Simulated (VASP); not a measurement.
Level of theory: PBE GGA, VASP's PBE PAW potentials (set 64) (plane waves; VASP).

The input files of a VASP run:

POSCAR:
```
InP
1.0
  0.0000000000   2.9998804333   2.9998804333
  2.9998804333   0.0000000000   2.9998804333
  2.9998804333   2.9998804333   0.0000000000
In P
1 1
direct
  0.0000000000   0.0000000000   0.0000000000
  0.2500000000   0.2500000000   0.2500000000
```

### KPOINTS
```
Regular mesh
0
G
  7 7 7
```

### INCAR
```
GGA = PE   # PBE
ISIF = 3   # ions, shape and volume
LASPH = .TRUE.
NELM = 100   # most electronic steps
LCHARG = .FALSE.
PREC = Accurate
LMAXMIX = 4   # l cut-off of mixed one-centre charges
ALGO = Normal   # blocked Davidson
NSW = 60
ENCUT = 480   # plane-wave cut-off (eV)
LWAVE = .FALSE.
SYSTEM = InP
LREAL = .FALSE.
SIGMA = 0.05   # width (eV)
EDIFFG = -0.01   # ionic stop
EDIFF = 1E-6
IBRION = 2   # conjugate gradients
ISMEAR = 0
```

POTCAR, in this order: In P (PBE.64 set). Program: vasp_std.

The run wrote:

**OUTCAR**
```
 ion  position               nearest neighbor table
   1  0.000  0.000  0.000-   2 2.60   2 2.60   2 2.60   2 2.60
   2  0.250  0.250  0.250-   1 2.60   1 2.60   1 2.60   1 2.60
  LATTYP: Found a face centered cubic cell.
 ALAT       =     5.9997608666
 Subroutine PRICEL returns:
 Original cell was already a primitive cell.
 Subroutine GETGRP returns: Found 24 space group operations
The static configuration has the point symmetry T_d .
The dynamic configuration has the point symmetry T_d .
 Subroutine INISYM returns: Found 24 space group operations
 Subroutine IBZKPT returns following result:
 Found     20 irreducible k-points:

 Following reciprocal coordinates:
            Coordinates               Weight
  0.000000  0.000000  0.000000      1.000000
  0.142857  0.000000  0.000000      8.000000
  0.285714  0.000000  0.000000      8.000000
  0.428571  0.000000  0.000000      8.000000
  0.142857  0.142857  0.000000      6.000000
  0.285714  0.142857  0.000000     24.000000
  0.428571  0.142857  0.000000     24.000000
 -0.428571  0.142857  0.000000     24.000000
 -0.285714  0.142857  0.000000     24.000000
 -0.142857  0.142857  0.000000     12.000000
  0.285714  0.285714  0.000000      6.000000
  0.428571  0.285714  0.000000     24.000000
 -0.428571  0.285714  0.000000     24.000000
 -0.285714  0.285714  0.000000     12.000000
  0.428571  0.428571  0.000000      6.000000
 -0.428571  0.428571  0.000000     12.000000
  0.428571  0.285714  0.142857     24.000000
 -0.428571  0.285714  0.142857     48.000000
 -0.428571  0.428571  0.142857     24.000000
 -0.285714  0.428571  0.142857     24.000000
   k-points           NKPTS =     20   k-points in BZ     NKDIM =     20   number of bands    NBANDS=      8
   number of dos      NEDOS =    301   number of ions     NIONS =      2
   total plane-waves  NPLWV =  27000
   dimension x,y,z NGX =    30 NGY =   30 NGZ =   30
...
```

OSZICAR:
```
       N       E                     dE             d eps       ncg     rms          rms(c)
DAV:   1     0.177086550436E+02    0.17709E+02   -0.30773E+03   320   0.744E+02
DAV:   2    -0.797155707109E+01   -0.25680E+02   -0.25176E+02   464   0.889E+01
DAV:   3    -0.874618007609E+01   -0.77462E+00   -0.77462E+00   384   0.203E+01
DAV:   4    -0.875120155817E+01   -0.50215E-02   -0.50215E-02   488   0.188E+00
DAV:   5    -0.875121352524E+01   -0.11967E-04   -0.11967E-04   400   0.708E-02    0.538E+00
DAV:   6    -0.838955865422E+01    0.36165E+00   -0.10456E+00   344   0.417E+00    0.318E+00
DAV:   7    -0.834294633286E+01    0.46612E-01   -0.23617E-01   440   0.223E+00    0.127E+00
DAV:   8    -0.833925247442E+01    0.36939E-02   -0.15686E-02   360   0.749E-01    0.226E-01
DAV:   9    -0.833949462091E+01   -0.24215E-03   -0.12332E-03   440   0.213E-01    0.129E-01
DAV:  10    -0.833973299166E+01   -0.23837E-03   -0.31961E-04   360   0.128E-01    0.147E-02
DAV:  11    -0.833974971654E+01   -0.16725E-04   -0.38212E-05   488   0.367E-02    0.166E-02
DAV:  12    -0.833975152334E+01   -0.18068E-05   -0.54846E-06   368   0.148E-02    0.942E-04
DAV:  13    -0.833975151173E+01    0.11607E-07   -0.13151E-07   272   0.259E-03
   1 F= -.83397515E+01 E0= -.83397515E+01  d E =-.833975E+01
```

OUTCAR:
```
------------------------ aborting loop because EDIFF is reached ----------------------------------------
  FORCE on cell =-STRESS in cart. coord.  units (eV):
  Direction    XX          YY          ZZ          XY          YZ          ZX
  --------------------------------------------------------------------------------------
  Total        0.0013451      0.0013451      0.0013451     -0.0000000      0.0000000     -0.0000000
  in kB        0.0399143      0.0399143      0.0399143     -0.0000000      0.0000000     -0.0000000
  external PRESSURE =       0.0399143 kB  Pullay stress =       0.0000000 kB
  volume of cell :       53.99
      direct lattice vectors                 reciprocal lattice vectors
     0.000000000  2.999880433  2.999880433    -0.166673310  0.166673310  0.166673310
     2.999880433  0.000000000  2.999880433     0.166673310 -0.166673310  0.166673310
     2.999880433  2.999880433  0.000000000     0.166673310  0.166673310 -0.166673310
  FREE ENERGIE OF THE ION-ELECTRON SYSTEM (eV)
  ---------------------------------------------------
  free  energy   TOTEN  =        -8.3397515117 eV

  energy  without entropy=       -8.3397515115  energy(sigma->0) =       -8.33975151

 reached required accuracy - stopping structural energy minimisation
```
(Selected blocks of OUTCAR.)

The compound is InP in the zinc blende structure. It was relaxed first, which changed the volume by +7 %. The start is the result of an earlier pass.
